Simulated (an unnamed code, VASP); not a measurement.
# GaSbN2 (alpha-NaFeO2 type (invented)): VASP beside the unnamed code

Wanted: the spread between two codes on one cell, functional and k mesh. The cell is generated by rule, not measured, and may not be a known phase. The cell is taken from a series of runs on this material, whose earlier steps may have relaxed, scaled, displaced or heated it; both programs get it as it stands.

Method: plane waves, with VASP 6.6.1 beside it; PBEsol, in the unnamed code.

**1. The starting structure**

It takes space group R-3m (No. 166, trigonal). The conventional cell has a = 3.238 Å, b = 3.238 Å, c = 16.193 Å, α = 90.00°, β = 90.00°, γ = 120.00°. Nearest to Ga lie 6 N at 2.18 Å. Nearest to Sb lie 6 N at 2.44 Å. Nearest to N lie 3 Ga at 2.18 Å and 3 Sb at 2.44 Å. Farther neighbours and most contacts between anions are not listed.

**2. The unnamed code: relaxation of cell and atoms, PBEsol**

The unnamed code runs on its default PAW (the set named soft_2) files.

The relaxed volume is the usual yardstick between codes: in a stiff, nearly cubic crystal its relative difference is about their pressure difference at one cell divided by the bulk modulus.

input.yaml reads:

```yaml
crystal:
  lattice:
    - [1.6188272713, 0.9346303609, 5.3977841349]
    - [-1.6188272713, 0.9346303609, 5.3977841349]
    - [0.0, -1.8692607217, 5.3977841349]
  atoms:
    - { symbol: Ga, position: [1.0, 0.0, 0.0] }
    - { symbol: Sb, position: [0.5, 0.5, 0.5] }
    - { symbol: "N", position: [0.263791153, 0.263791153, 0.263791153] }
    - { symbol: "N", position: [0.736208847, 0.736208847, 0.736208847] }
kpoints:
  mp_grid: { grid: [15, 15, 15] }
hamiltonian:
  xc: pbesol
scf:
  occupations: { method: gaussian, width: 0.1 }
output:
  forces: true
  stress: true
  eigenvalues: true
relax:
  adjacent_minimum: "off"
  f_tol: 0.005
  max_steps: 80
  cell: { stress_tol: 0.05 }
```

Run with:

```bash
> dft run input.yaml --threads 2 --pin off --max-ram 5120MiB --backend cpu --events-out ev --progress --plain --runs-dir out
```

Numbers of over 12 decimals in the logs are rounded to 6 here.

The log of the run:

```text
basis.fft_grid_basis auto: the FFT boxes are laid along the combinations [[1, 0, -1], [0, 1, -1], [0, 0, 1]] of the cell's own vectors, 3.238, 3.238 and 5.712 Å long. The dense box has 24×24×40 points. Along the cell's own vectors, as sized, it would have 40×40×40, 2.78 times as many. Of the 12 symmetry operations that the crystal satisfies within crystal.symmetry.tolerance (time reversal apart; of a slab, those that [...]
Engine: dft, x86_64-unknown-linux-gnu
Pseudopotentials: kind: paw
Pseudopotential: Ga, paw, valence charge 13, recommended cutoff 420 eV (normal), Ga.paw
Pseudopotential: Sb, paw, valence charge 15, recommended cutoff 420 eV (normal), Sb.paw
Pseudopotential: N, paw, valence charge 5, recommended cutoff 420 eV (normal), N.paw
Functional definition: PBEsol
  exchange = pbesol_x
  correlation = pbesol_c
Crystal: 4 atoms, lattice volume = 49.001 Å³
Basis set: ecut = 420 eV, 973 PW (Γ), FFT grids on a1−a3, a2−a3, a3, exchange–correlation on 48×48×80 points (8 copies of the dense FFT grid, shifted against one another)
Bands: 23, of which v1, the nominal top of the filled ones, is band 19 counted from 1 (18 counted from 0)
Symmetry: 12 space group operations
Space group: R-3m (ITA 166), of the structure as read, at distance tolerance 3.7e-5 Å
k-points: 344 of 3375
Non-local potential: Ga, projectors of the file, l = 0: 2, l = 1: 2, l = 2: 3, l = 3: 1
Non-local potential: Sb, projectors of the file, l = 0: 2, l = 1: 2, l = 2: 2, l = 3: 2
Non-local potential: N, projectors of the file, l = 0: 2, l = 1: 2, l = 2: 1
PAW form: soft (Blöchl's): semilocal exchange-correlation on the pseudo side does not see the compensation charge
PAW frozen core: Ga, regenerated for the run's functional, and the local potential with it (the file was generated under x = pbe(κ = 0.804, μ = 0.219515), c = pbe(β = 0.066725))
PAW frozen core: Sb, regenerated for the run's functional, and the local potential with it (the file was generated under x = pbe(κ = 0.804, μ = 0.219515), c = pbe(β = 0.066725))
PAW frozen core: N, regenerated for the run's functional, and the local potential with it (the file was generated under x = pbe(κ = 0.804, μ = 0.219515), c = pbe(β = 0.066725))
PAW one-centre angular grid: Ga, 590 points (default); XC on 64 Gauss nodes
PAW one-centre angular grid: Sb, 590 points (default); XC on 64 Gauss nodes
PAW one-centre angular grid: N, 110 points (default); XC on 64 Gauss nodes
Initial density: superposition of atomic densities (neutral atoms: chi_scale 0, normalization atom), corrected by the library's trained network
Initial wavefunctions: pseudopotential atomic-orbital guess
Functional: x = pbesol(κ = 0.804, μ = 0.123457), c = pbesol(β = 0.046)
SCF iter   1: F=—  HF=-10906.419692 eV  |F-HF|=—  |Δ(HF+E_count)|=         —  Δρ=1.22e-2  dr2=8.16e-2  ethr=1.77e-3  ⟨swp⟩=5.3  Hψ=36934  notcnv=0
preconditioner: auto → Kerker (q_TF=auto, 2.615 Å⁻¹)  [metal: Δε(μ)=0.013 eV  Ē_g=18.218 eV  σ=0.100 eV  W_gap=0.07  n_scr=16 (ndim 8)  ℏωp=32.7 eV  f_vac=0.000  D(μ)=0.83/eV (n_scr^D=2)]
SCF iter   2: F=—  HF=-10906.405373 eV  |F-HF|=—  |Δ(HF+E_count)|=   1.43e-2  Δρ=6.05e-3  dr2=2.19e-2  ethr=2.15e-4  ⟨swp⟩=1.0  Hψ=10664  notcnv=0
SCF iter   3: F=—  HF=-10906.401044 eV  |F-HF|=—  |Δ(HF+E_count)|=   4.33e-3  Δρ=1.10e-3  dr2=4.73e-4  ethr=5.78e-5  ⟨swp⟩=2.0  Hψ=9947  notcnv=0
SCF iter   4: F=—  HF=-10906.400873 eV  |F-HF|=—  |Δ(HF+E_count)|=   1.71e-4  Δρ=5.43e-4  dr2=1.28e-4  ethr=1.25e-6  ⟨swp⟩=2.2  Hψ=13012  notcnv=0
SCF iter   5: F=—  HF=-10906.400836 eV  |F-HF|=—  |Δ(HF+E_count)|=   3.69e-5  Δρ=1.56e-4  dr2=1.08e-5  ethr=3.36e-7  ⟨swp⟩=2.1  Hψ=13255  notcnv=0
SCF iter   6: F=—  HF=-10906.400826 eV  |F-HF|=—  |Δ(HF+E_count)|=   1.03e-5  Δρ=4.84e-5  dr2=1.22e-6  ethr=2.84e-8  ⟨swp⟩=2.1  Hψ=13183  notcnv=0
SCF iter   7: F=—  HF=-10906.400826 eV  |F-HF|=—  |Δ(HF+E_count)|=   2.56e-7  Δρ=1.40e-5  dr2=1.12e-7  ethr=3.21e-9  ⟨swp⟩=2.0  Hψ=10350  notcnv=0
SCF iter   8: F=-10906.400826 eV  HF=-10906.400826 eV  |F-HF|=1.02e-9  |Δ(HF+E_count)|=   3.12e-8  Δρ=2.02e-6  dr2=2.24e-9  ethr=2.63e-10  ⟨swp⟩=4.2  Hψ=27338  notcnv=0
SCF 1 converged in 8 iterations: F = -10906.400826 eV  dr2 = 2.24e-9
  greatest PAW one-centre occupation: 0.997 electrons in one spin orbital (limit 2), on the Sb atom at site 1 (counted from 0), in its partial waves of l = 2
[...]
SCF iter   2: F=—  HF=-10906.400992 eV  |F-HF|=—  |Δ(HF+E_count)|=   8.34e-6  Δρ=8.55e-5  dr2=3.98e-6  ethr=3.14e-8  ⟨swp⟩=1.0  Hψ=7913  notcnv=0
SCF iter   3: F=—  HF=-10906.400991 eV  |F-HF|=—  |Δ(HF+E_count)|=   7.88e-7  Δρ=1.63e-5  dr2=2.09e-7  ethr=1.05e-8  ⟨swp⟩=2.1  Hψ=9841  notcnv=0
iter 4 did not close the SCF: its close was put off for the readings that it lacked (scf_convergence_deferred on its scf_iter line)
SCF iter   4: F=-10906.400991 eV  HF=-10906.400991 eV  |F-HF|=5.28e-8  |Δ(HF+E_count)|=   5.29e-8  Δρ=8.86e-6  dr2=4.34e-8  ethr=5.49e-10  ⟨swp⟩=2.0  Hψ=12314  notcnv=0
iter 5 did not close the SCF: its close was put off for the readings that it lacked (scf_convergence_deferred on its scf_iter line)
SCF iter   5: F=-10906.400991 eV  HF=-10906.400991 eV  |F-HF|=1.49e-9  |Δ(HF+E_count)|=   2.06e-8  Δρ=2.89e-6  dr2=3.44e-9  ethr=1.14e-10  ⟨swp⟩=2.0  Hψ=12379  notcnv=0
SCF iter   6: F=-10906.400991 eV  HF=-10906.400991 eV  |F-HF|=1.76e-10  |Δ(HF+E_count)|=  3.80e-10  Δρ=6.48e-7  dr2=2.17e-10  ethr=9.05e-12  ⟨swp⟩=1.9  Hψ=22173  notcnv=0
SCF 3 converged in 6 iterations: F = -10906.400991 eV  dr2 = 2.17e-10
relax step   3: F+E_penalty+E_count = -10906.40099078 eV  Δ(F+E_penalty+E_count) = -1.311e-4 eV  max|allowed force component| = 5.916e-3 eV/Å  Δτ_max = 0.0007 Å  P = +0.008 GPa  Ω = 48.984 Å³  energy of the carried Pulay correction = +5.255e-5 eV  (6 SCF iters, dr2 threshold 1.73e-7 eV, accepted)
[...]
relax step   4: F+E_penalty+E_count = -10906.40096576 eV  Δ(F+E_penalty+E_count) = +2.502e-5 eV  max|allowed force component| = 4.275e-3 eV/Å  Δτ_max = 0.0010 Å  P = -0.038 GPa  Ω = 48.994 Å³  energy of the carried Pulay correction = +2.680e-5 eV  (6 SCF iters, dr2 threshold 2.19e-9 eV, accepted)
[...]
relax step   5: F+E_penalty+E_count = -10906.40094907 eV  Δ(F+E_penalty+E_count) = +1.669e-5 eV  max|allowed force component| = 4.300e-3 eV/Å  Δτ_max = 0.0000 Å  P = -0.038 GPa  Ω = 48.994 Å³  stress off target by 4.34e-2 GPa  SCF on the basis re-selected at this cell (its energy is not comparable with the rows above)  (8 SCF iters)
basis re-selected at this cell: Δ(F+E_penalty+E_count) = +1.669e-5 eV, ΔP = -0.000 GPa vs the last step (what re-selecting the basis moved, of the pressure what is left beyond the Pulay correction that the steps carried, after the strain that the cell walked since its last selection, with what the two solves' SCF thresholds leave and, on support functions, any second-order correction that the steps lacked; it is no m [...]
SCF converged after 8 iterations
Free energy (F): -10906.400949 eV
Harris-Foulkes:  -10906.400949 eV  (|F-HF|=0.00e0)
Internal energy: -10906.397644 eV  (E = F + TS)
E sigma→0 (E₀):  -10906.399297 eV
Entropy (-TS):   -0.003305 eV (-0.826 meV/atom)
Fermi energy:    13.802767 eV
--- Per-component energies (eV) ---
  E_band       = -57.964914
  E_kinetic    = 579.799141
  E_local      = -3144.182127  (includes V_loc(G=0)·N_el)
  E_nonlocal   = 886.178835
  E_hartree    = 1437.538312
  E_xc         = -324.792755
  E_vxc        = -306.559585  (∫ρ·V_xc dr)
  E_paw        = -6696.499027  (= ΣΔE_a)
  E_vpaw       = -948.277797  (= ΣTr[D̂ρ^β])
  E_aug_tail   = -0.000003  (compensation charges beyond the density's cutoff)
  E_ewald      = -3645.691053
  E_core_change = 1.251032  (= ΣΔE_core)
  E_smearing   = -0.003305  (= −TS)
  E_closure    = 0.000000  (closes the sum)
  Σ components = -10906.400949   (vs F -10906.400949, Δ=0.00e0)
--- Forces (eV/Å), atoms counted from 1 ---
  atom   1  Ga     0.00000000     0.00000000     0.00000000
  atom   2  Sb     0.00000000     0.00000000    -0.00000000
  atom   3  N      0.00000000    -0.00000000    -0.00430038
  atom   4  N      0.00000000     0.00000000     0.00430038
  max |Σ_I F_I| component: 3.70e-17 eV/Å
--- Stress (GPa, compression-positive) ---
       -0.043384       0.000000       0.000000
        0.000000      -0.043384       0.000000
        0.000000       0.000000      -0.027874
  P = ⅓ Tr σ = -0.0382 GPa (-0.382 kbar)
--- Band table (eV; the first three rows and the last of 344) ---
  k-point 0: bands = [... 15 lower, 11.4728, 11.4728, 11.7139, 11.7139, 14.8523, 17.8400, 17.8400, 17.9451]
  k-point 1: bands = [... 15 lower, 11.3931, 11.4957, 11.6492, 12.0481, 15.1490, 16.9264, 17.9072, 18.5657]
  k-point 2: bands = [... 15 lower, 11.1736, 11.2233, 11.4810, 12.7730, 15.5499, 16.1992, 18.0471, 18.7107]
  k-point 343: bands = [... 15 lower, 11.2024, 11.4724, 11.8103, 14.2762, 14.3762, 17.9007, 18.2084, 18.5212]
--- Relaxed structure (4 steps of the walk, 4 accepted, 1 SCFs on fresh bases) ---
  F+E_penalty+E_count = -10906.40094907 eV   max|allowed force component| = 4.300e-3 eV/Å   (the final SCF, on the basis selected at the relaxed cell)
  cell:  # Å, volume = 48.9942 Å³
    - [1.617199, 0.933690, 5.407879]
    - [-1.617199, 0.933690, 5.407879]
    - [0, -1.867381, 5.407879]
  atoms:
    - { symbol: Ga, position: [1.0, 0.0, 0.0] }
    - { symbol: Sb, position: [0.5, 0.5, 0.5] }
    - { symbol: N, position: [0.263896, 0.263896, 0.263896] }
    - { symbol: N, position: [0.736104, 0.736104, 0.736104] }
```

Elapsed: 15 s, on 2 threads of AMD EPYC 9R45 (Zen 5), shared host; peak memory 0.69 GiB.

**3. VASP: relaxation of cell and atoms, PBEsol**

The same cell, functional, mesh and smearing now go to VASP, with its own data sets.

Lines of VASP's logs that name or quote its potential files are left out.

INCAR reads:

```
SYSTEM = GaSbN2
PREC = Accurate
ENCUT = 600
EDIFF = 1E-07
NELM = 120
ISMEAR = 0
SIGMA = 0.1
LREAL = .FALSE.
ALGO = Normal
GGA = PS
NBANDS = 20
LORBIT = 11
LWAVE = .FALSE.
LCHARG = .FALSE.
ISIF = 3
IBRION = 2
NSW = 80
EDIFFG = -0.005
LASPH = .TRUE.
GGA_COMPAT = .FALSE.
NELMIN = 4
KPAR = 2
```

POSCAR reads:

```
GaSbN2
1.0
    1.6188270000      0.9346300000      5.3977840000
   -1.6188270000      0.9346300000      5.3977840000
    0.0000000000     -1.8692610000      5.3977840000
Ga Sb N
1 1 2
Direct
    0.0000000000      0.0000000000      0.0000000000
    0.5000000000      0.5000000000      0.5000000000
    0.2637911533      0.2637911533      0.2637911533
    0.7362088467      0.7362088467      0.7362088467
```

KPOINTS reads:

```
Automatic mesh
0
Gamma
15 15 15
0 0 0
```

PAW data sets: Ga_d, Sb and N (PBE family, release 64).

Run with:

```bash
> mpirun -np 2 vasp_std
```

The log of the run:

```text
[banner, memory and clock lines left out]
running    2 mpi-ranks, on    1 nodes
 distrk:  each k-point on    1 cores,    2 groups
 distr:  one band on    1 cores,    1 groups

 POSCAR found type information on POSCAR GaSbN
 POSCAR found :  3 types and       4 ions
|                                                                             |
|               ----> ADVICE to this user running VASP <----                  |
|                                                                             |
|     You enforced a specific xc type in the INCAR file but a different       |
|     [... a line on the potential file left out ...]
|     I HOPE YOU KNOW WHAT YOU ARE DOING!                                     |
|                                                                             |

 LDA part: xc-table for (Slater+PW92), standard interpolation
 POSCAR, INCAR and KPOINTS ok, starting setup
 FFT: planning ... GRIDC
 FFT: planning ... GRID_SOFT
 FFT: planning ... GRID
 WAVECAR not read
 entering main loop
       N       E                     dE             d eps       ncg     rms          rms(c)
DAV:   1     0.222642188409E+03    0.22264E+03   -0.14599E+04 14716   0.216E+03
DAV:   2     0.123718747932E+01   -0.22141E+03   -0.21196E+03 15600   0.466E+02
DAV:   3    -0.255737006007E+02   -0.26811E+02   -0.25717E+02 16560   0.128E+02
DAV:   4    -0.267206324615E+02   -0.11469E+01   -0.11365E+01 16904   0.270E+01
DAV:   5    -0.267491254072E+02   -0.28493E-01   -0.28462E-01 16668   0.400E+00    0.103E+01
DAV:   6    -0.234801384061E+02    0.32690E+01   -0.20141E+01 22168   0.410E+01    0.520E+00
DAV:   7    -0.233766485044E+02    0.10349E+00   -0.15240E+00 15364   0.109E+01    0.236E+00
DAV:   8    -0.233513186908E+02    0.25330E-01   -0.17984E-01 16608   0.312E+00    0.686E-01
DAV:   9    -0.233432966009E+02    0.80221E-02   -0.15057E-02 20408   0.181E+00    0.223E-01
DAV:  10    -0.233432359510E+02    0.60650E-04   -0.29253E-03 17168   0.483E-01    0.924E-02
DAV:  11    -0.233432272284E+02    0.87226E-05   -0.49020E-04 15872   0.168E-01    0.264E-02
DAV:  12    -0.233432243678E+02    0.28606E-05   -0.40179E-05 16292   0.516E-02    0.656E-03
DAV:  13    -0.233432238996E+02    0.46820E-06   -0.57775E-06 16616   0.199E-02    0.232E-03
DAV:  14    -0.233432238263E+02    0.73368E-07   -0.56436E-07 15880   0.594E-03
   1 F= -.23343224E+02 E0= -.23341592E+02  d E =-.233432E+02
[...]
2 F= -.23343374E+02 E0= -.23341703E+02  d E =-.150512E-03
[...]
3 F= -.23343414E+02 E0= -.23341755E+02  d E =-.190032E-03
 curvature:  -0.34 expect dE=-0.375E-04 dE for cont linesearch -0.493E-09
 trial: gam= 0.19619 g(F)=  0.419E-04 g(S)=  0.676E-04 ort =-0.901E-06 (trialstep = 0.937E+00)
 search vector abs. value=  0.131E-03
 bond charge predicted
       N       E                     dE             d eps       ncg     rms          rms(c)
DAV:   1    -0.233435291442E+02   -0.11529E-03   -0.14802E-02 13876   0.107E+00    0.608E-02
DAV:   2    -0.233434984218E+02    0.30722E-04   -0.33896E-04 17860   0.264E-01    0.337E-02
DAV:   3    -0.233434761584E+02    0.22263E-04   -0.28056E-05 18744   0.109E-01    0.102E-02
DAV:   4    -0.233434742259E+02    0.19325E-05   -0.67229E-06 18020   0.273E-02    0.223E-03
DAV:   5    -0.233434741398E+02    0.86138E-07   -0.61243E-07 15460   0.862E-03
   4 F= -.23343474E+02 E0= -.23341797E+02  d E =-.602819E-04
 trial-energy change:   -0.000060  1 .order   -0.000058   -0.000102   -0.000014
 step:   1.0683(harm=  1.0880)  dis= 0.00148  next Energy=   -23.343475 (dE=-0.613E-04)
 reached required accuracy - stopping structural energy minimisation
```

(Part 1 of 2 ends here.)

[Lines on the potential files, build, host, timing and source positions are cut from VASP's logs without a mark.]

[Logs are printed without paths, hosts, clocks, repeated set-up lines and the standing remarks that a program may print on its own settings, such as how far it seeks lower states.]

[Hosts, paths, dates, database ids (printed as entryN), source tags and the programs' standing remarks are cut or masked in the printed files.]

[VASP runs that did not converge can be left out without a line of their own.]
